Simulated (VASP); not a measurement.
All values below come from PBEsol GGA, VASP's PBE PAW potentials (set 64) (plane waves; VASP).

Gaps are without spin-orbit coupling.

```json
{
 "volume_per_atom": "17.54 Å³/atom",
 "band gap (over mesh and band path)": "2.81 eV",
 "smallest direct gap (over mesh and band path)": "3.36 eV"
}
```

**Question.** Which relaxed crystal gives these values?
A) HfS2, P-3m1 (164)
B) Li2Se, Fm-3m (225)
C) Cd2SeS, P3m1 (156)
D) BaHfO3, Pm-3m (221)

**Answer.** B, Li2Se, Fm-3m (225)
